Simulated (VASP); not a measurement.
Here is the system:

```yaml
crystal:
  lattice:
    - [0.00000, 3.02904, 3.02904]
    - [3.02904, 0.00000, 3.02904]
    - [3.02904, 3.02904, 0.00000]
  atoms:
    - { symbol: Eu, position: [0.00000, 0.00000, 0.00000] }
    - { symbol: S, position: [0.50000, 0.50000, 0.50000] }
```

These are vdW-DF2, VASP's PBE PAW potentials (set 64) (plane waves; VASP) values and carry that method's errors. Numerical set-up: 520 eV cut-off, 8×8×8 Γ-centred mesh, Gaussian smearing of 0.050 eV, potentials Eu_2 S.

The 4f electrons are frozen in the core of the lanthanide potential, so 4f levels, which can set the real gap, and their magnetism are missing.

Problem. Estimate the energy per atom (σ→0), pressure, band gap (on the k-mesh) with the smallest direct gap where there is one.

Solution. 
```json
{
  "band gap (on the k-mesh)": "2.29 eV",
  "smallest direct gap (on the k-mesh)": "2.69 eV",
  "energy per atom (σ→0)": "-3.215 eV/atom",
  "pressure": "-1.51 GPa"
}
```

Total energies compare only between runs with the same potentials, cut-off and functional.

The compound is EuS in the rock salt structure. This cell is one point of a volume scan, at 1.03 of the reference volume.
